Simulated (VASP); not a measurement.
# V10Si in VASP: a series of runs, part 2 of 2

VASP 6.6.1. The steps go on from the part before.

### Step 3. Single point, PBE

The input, INCAR:

```
SYSTEM = V10Si
PREC = Accurate ; ENCUT = 520
EDIFF = 1E-6 ; ISMEAR = -1
SIGMA = 0.1 ; LREAL = Auto
LASPH = .TRUE. ; NELM = 60
ALGO = Normal ; ISIF = 2
LWAVE = .FALSE. ; LCHARG = .FALSE.
LDIPOL = .TRUE. ; IDIPOL = 3
DIPOL = 0.5 0.5 0.467 ; GGA = PE
NBANDS = 151 ; KPAR = 4
```

The input, KPOINTS:

```
regular mesh
0
G
  5 5 1
  0 0 0
```

The input, POSCAR:

```
V10Si
1.0
    6.0400000000      0.0000000000      0.0000000000
    0.0000000000      6.0400000000      0.0000000000
    0.0000000000      0.0000000000     26.5476224253
V Si
20 2
Direct
    0.0000000000      0.0000000000      0.3390134098
    0.2500000000      0.2500000000      0.3958923264
    0.0000000000      0.0000000000      0.4508820314
    0.2500000000      0.2500000000      0.5081872058
    0.0000000000      0.0000000000      0.5513259055
    0.0000000000      0.5000000000      0.3390134098
    0.2500000000      0.7500000000      0.3958923264
    0.0000000000      0.5000000000      0.4509800368
    0.2500000000      0.7500000000      0.5081872058
    0.0000000000      0.5000000000      0.5637624213
    0.5000000000      0.0000000000      0.3390134098
    0.7500000000      0.2500000000      0.3958923264
    0.5000000000      0.0000000000      0.4509800368
    0.7500000000      0.2500000000      0.5081872058
    0.5000000000      0.0000000000      0.5637624213
    0.5000000000      0.5000000000      0.3390134098
    0.7500000000      0.7500000000      0.3958923264
    0.5000000000      0.5000000000      0.4508820314
    0.7500000000      0.7500000000      0.5081872058
    0.5000000000      0.5000000000      0.5513259055
    0.0000000000      0.0000000000      0.6392055551
    0.5000000000      0.5000000000      0.6392055551
```

Potentials or basis: VASP PAW PBE potentials, release 64 (V_sv, Si).

Launch:

```
> cat potpaw_PBE.64/V_sv/POTCAR potpaw_PBE.64/Si/POTCAR > POTCAR
> mpirun -np 4 vasp_std > vasp.out
```

OUTCAR:

```text
SYSTEM = V10Si
   PREC = Accurate
   ENCUT = 520
   EDIFF = 1E-6
   ISMEAR = -1
   LREAL = Auto
   LASPH = .TRUE.
   NELM = 60
   ISIF = 2
   GGA = PE

 ion  position               nearest neighbor table
   1  0.000  0.000  0.339-   2 2.62   7 2.62  12 2.62  17 2.62
   2  0.250  0.250  0.396-   3 2.59  18 2.59  13 2.59   8 2.59  11 2.62   6 2.62  16 2.62   1 2.62

   3  0.000  0.000  0.451-   2 2.59   7 2.59  12 2.59  17 2.59   4 2.62  14 2.62   9 2.62  19 2.62
                             5 2.67
   4  0.250  0.250  0.508-   5 2.42  20 2.42  15 2.60  10 2.60   8 2.62  13 2.62  18 2.62   3 2.62

   5  0.000  0.000  0.551-  21 2.33   9 2.42  14 2.42  19 2.42   4 2.42   3 2.67
   6  0.000  0.500  0.339-   2 2.62   7 2.62  12 2.62  17 2.62
   7  0.250  0.750  0.396-   3 2.59  18 2.59  13 2.59   8 2.59  11 2.62   6 2.62  16 2.62   1 2.62

   8  0.000  0.500  0.451-   2 2.59   7 2.59  12 2.59  17 2.59   4 2.62  14 2.62   9 2.62  19 2.62

   9  0.250  0.750  0.508-   5 2.42  20 2.42  15 2.60  10 2.60   8 2.62  13 2.62  18 2.62   3 2.62
[... 13 lines left out ...]
  18  0.500  0.500  0.451-   2 2.59   7 2.59  12 2.59  17 2.59   4 2.62  14 2.62   9 2.62  19 2.62
                            20 2.67
  19  0.750  0.750  0.508-   5 2.42  20 2.42  15 2.60  10 2.60   8 2.62  13 2.62  18 2.62   3 2.62

  20  0.500  0.500  0.551-  22 2.33   9 2.42  14 2.42  19 2.42   4 2.42  18 2.67
  21  0.000  0.000  0.639-   5 2.33
  22  0.500  0.500  0.639-  20 2.33

  LATTYP: Found a simple tetragonal cell.
 ALAT       =     6.0400000000
 C/A-ratio  =     4.3953017260

  Lattice vectors:

 A1 = (   6.0400000000,   0.0000000000,   0.0000000000)
 A2 = (   0.0000000000,   6.0400000000,   0.0000000000)
 A3 = (   0.0000000000,   0.0000000000,  26.5476224253)

Analysis of symmetry for initial positions (statically):
=====================================================================
 Subroutine PRICEL returns following result:

  LATTYP: Found a simple tetragonal cell.
 ALAT       =     4.2709249584
 C/A-ratio  =     6.2158953117

  Lattice vectors:

 A1 = (   3.0200000000,  -3.0200000000,   0.0000000000)
 A2 = (   3.0200000000,   3.0200000000,   0.0000000000)
 A3 = (   0.0000000000,   0.0000000000,  26.5476224253)

   2 primitive cells build up your supercell.

 Routine SETGRP: Setting up the symmetry group for a
 simple tetragonal supercell.

 Subroutine GETGRP returns: Found  8 space group operations
 (whereof  8 operations were pure point group operations)
 out of a pool of 16 trial point group operations.

The static configuration has the point symmetry C_4v.

Analysis of symmetry for dynamics (positions and initial velocities):
=====================================================================
 Subroutine PRICEL returns following result:

  LATTYP: Found a simple tetragonal cell.
 ALAT       =     4.2709249584
 C/A-ratio  =     6.2158953117

  Lattice vectors:

 A1 = (   3.0200000000,  -3.0200000000,   0.0000000000)
 A2 = (   3.0200000000,   3.0200000000,   0.0000000000)
 A3 = (   0.0000000000,   0.0000000000,  26.5476224253)

   2 primitive cells build up your supercell.

 Routine SETGRP: Setting up the symmetry group for a
 simple tetragonal supercell.

[... 85 lines left out ...]
   k-points           NKPTS =      6   k-points in BZ     NKDIM =      6   number of bands    NBANDS=    151
   number of dos      NEDOS =    301   number of ions     NIONS =     22
   total plane-waves  NPLWV = 460800
   dimension x,y,z NGX =    48 NGY =   48 NGZ =  200
   dimension x,y,z NGXF=    96 NGYF=   96 NGZF=  400
   ions per type =              20   2
   NGX,Y,Z   is equivalent  to a cutoff of  13.21, 13.21, 12.52 a.u.
   NGXF,Y,Z  is equivalent  to a cutoff of  26.42, 26.42, 25.05 a.u.
 SYSTEM =  V10Si
   PREC   = accura    normal or accurate (medium, high low for compatibility)
   ISTART =      0    job   : 0-new  1-cont  2-samecut
   ICHARG =      2    charge: 1-file 2-atom 10-const
   ISPIN  =      1    spin polarized calculation?
   LNONCOLLINEAR =      F non collinear calculations
   LSORBIT =      F    spin-orbit coupling
   LASPH  =      T    aspherical Exc in radial PAW
   ENCUT  =  520.0 eV  38.22 Ry    6.18 a.u.  11.23 11.23 49.36*2*pi/ulx,y,z
   NELM   =     60;   NELMIN=  2; NELMDL= -5     # of ELM steps
   EDIFF  = 0.1E-05   stopping-criterion for ELM
   LREAL  =      T    real-space projection
   EDIFFG = 0.1E-04   stopping-criterion for IOM
   NSW    =      0    number of steps for IOM
   IBRION =     -1    ionic relax: 0-MD 1-quasi-New 2-CG
   NFREE  =      0    steps in history (QN), initial steepest desc. (CG)
   ISIF   =      2    stress and relaxation
   ISYM   =      2    0-nonsym 1-usesym 2-fastsym
   POTIM  = 0.5000    time-step for ionic-motion
   TEBEG  =    0.0;   TEEND  =   0.0 temperature during run
   PSTRESS=    0.0 pullay stress
   NELECT =     268.0000    total number of electrons
   NUPDOWN=      -1.0000    fix difference up-down
   EMIN   =  10.00;   EMAX   =-10.00  energy-range for DOS
   EFERMI =   0.00;   METHOD = LEGACY
   ISMEAR =    -1;   SIGMA  =   0.10  broadening in eV -4-tet -1-fermi 0-gaus
   EFERMI_NEDOS =   21; number of points for ismear=-14 and -15
   IALGO  =     38    algorithm
   IMIX   =      4    mixing-type and parameters
     AMIX     =   0.40;   BMIX     =  1.00
     AMIX_MAG =   1.60;   BMIX_MAG =  1.00
  volume/ion in A,a.u.               =      44.02       297.08
  Fermi-wavevector in a.u.,A,eV,Ry     =   1.066809  2.015976 15.484532  1.138081
  Thomas-Fermi vector in A             =   2.202405
   LORBIT       =      0    0 simple, 1 ext, 2 COOP (PROOUT), +10 PAW based schemes
   GGA     = PE    functional components
   LHFCALC =     F    Hartree Fock is set to
   AEXX    =    0.0000 exact exchange contribution
   IVDW    =     0    specifies the selected vdW correction
   LEPSILON=     F    determine dielectric tensor
   LRPA    =     F    only Hartree local field effects (RPA)
 non-spin polarized calculation
  energy-cutoff  :      520.00
  volume of cell :      968.50
 maximum number of plane-waves:     26104
 NGX is ok and might be reduce to    48
   NGX = 23   NGY = 23   NGZ = 99

 dipolmoment           0.000000      0.000000     -0.013432 electrons x Angstroem

 number of electron     267.9999944 magnetization

 dipolmoment           0.000000      0.000000      0.236282 electrons x Angstroem

 Free energy of the ion-electron system (eV)
  ---------------------------------------------------
  ext. energy  EPLUGINS =         0.00000000
  ---------------------------------------------------
  free energy    TOTEN  =      -176.42733090 eV

  energy without entropy =     -175.27967310  energy(sigma->0) =     -175.85350200

 E-fermi :   0.1441     XC(G=0):  -4.9694

 val. band max:        0.1389633503   @ k =   0.0000   0.0000   0.0000
 cond. band min:       0.1463956416   @ k =   0.2000   0.2000   0.0000
 fundamental gap:      0.0074322913
 Fermi energy:         0.1441366672

 k-point     1 :       0.0000    0.0000    0.0000
  band No.  band energies     occupation
      1     -64.0862      2.00000
      2     -64.0708      2.00000
      3     -64.0644      2.00000
      4     -64.0612      2.00000
      5     -64.0594      2.00000
      6     -64.0466      2.00000
[... 883 lines left out ...]
    145       0.6041      0.01991
    146       0.6386      0.01414
 [bands above 146 left out]

------------------------ aborting loop because EDIFF is reached ----------------------------------------

 vacuum level on the upper side and lower side of the slab       (xc-potential included)         0.569        -0.650

  FORCE on cell =-STRESS in cart. coord.  units (eV):
  Direction    XX          YY          ZZ          XY          YZ          ZX
  --------------------------------------------------------------------------------------
  -------------------------------------------------------------------------------------
  Total      -17.6036433    -17.6036433     -6.6434336      0.0000000      0.0000000      0.0000000
  in kB      -29.1214928    -29.1214928    -10.9901513      0.0000000      0.0000000      0.0000000
  external PRESSURE =     -23.0777123 kB  Pullay stress =       0.0000000 kB

 VOLUME and BASIS-vectors are now :
 -----------------------------------------------------------------------------
  energy-cutoff  :      520.00
  volume of cell :      968.50
      direct lattice vectors                 reciprocal lattice vectors
     6.040000000  0.000000000  0.000000000     0.165562914  0.000000000  0.000000000
     0.000000000  6.040000000  0.000000000     0.000000000  0.165562914  0.000000000
     0.000000000  0.000000000 26.547622425     0.000000000  0.000000000  0.037668157

 POSITION                                       TOTAL-FORCE (eV/Angst)
 -----------------------------------------------------------------------------------
      0.00000      0.00000      9.00000         0.000000      0.000000      1.147306
      1.51000      1.51000     10.51000         0.000000     -0.000000     -1.150827
      0.00000      0.00000     11.96985        -0.000000     -0.000000     -0.008542
      1.51000      1.51000     13.49116        -0.000000      0.000000     -0.017539
      0.00000      0.00000     14.63639        -0.000000      0.000000      0.027459
      0.00000      3.02000      9.00000         0.000000      0.000000      1.129520
[... 14 lines left out ...]
      0.00000      0.00000     16.96939        -0.000000     -0.000000      0.006512
      3.02000      3.02000     16.96939        -0.000000     -0.000000      0.006512
 -----------------------------------------------------------------------------------
    total drift:                                0.000000      0.000000      0.010381

  FREE ENERGIE OF THE ION-ELECTRON SYSTEM (eV)
  ---------------------------------------------------
  free  energy   TOTEN  =      -176.4273309046 eV

  energy  without entropy=     -175.2796730977  energy(sigma->0) =     -175.85350200

 vacuum level on the upper side and lower side of the slab         5.144         3.967
```

Wall time 14 min (4 MPI ranks of Intel Xeon Platinum 8488C (Sapphire Rapids), shared host); peak memory 1.2 GiB.

Results:

```
Free energy            : -176.4273 eV
Largest force          : 1.151 eV/Å
Band gap on the k mesh : zero (bands 134 and 135 overlap by 0.24 eV)
```

Forces on the atoms (eV/Å):
```
V    0.000  0.000  1.147
V    0.000  0.000 -1.151
V    0.000  0.000 -0.009
V    0.000  0.000 -0.018
V    0.000  0.000  0.027
V    0.000  0.000  1.130
V    0.000  0.000 -1.151
V    0.000  0.000  0.018
V    0.000  0.000 -0.018
V    0.000  0.000  0.017
V    0.000  0.000  1.130
V    0.000  0.000 -1.151
V    0.000  0.000  0.018
V    0.000  0.000 -0.018
V    0.000  0.000  0.017
V    0.000  0.000  1.147
V    0.000  0.000 -1.151
V    0.000  0.000 -0.009
V    0.000  0.000 -0.018
V    0.000  0.000  0.027
Si   0.000  0.000  0.007
Si   0.000  0.000  0.007
```

Levels at points of the mesh, in eV from the Fermi level:
| k point | band 129 | band 130 | band 131 | band 132 | band 133 | band 134 | band 135 | band 136 | band 137 | band 138 |
| --- | --- | --- | --- | --- | --- | --- | --- | --- | --- | --- |
| (0.00, 0.00, 0.00) | -0.23 | -0.14 | -0.01 | 0.16 | 0.16 | 0.19 | 0.23 | 0.23 | 0.39 | 0.39 |
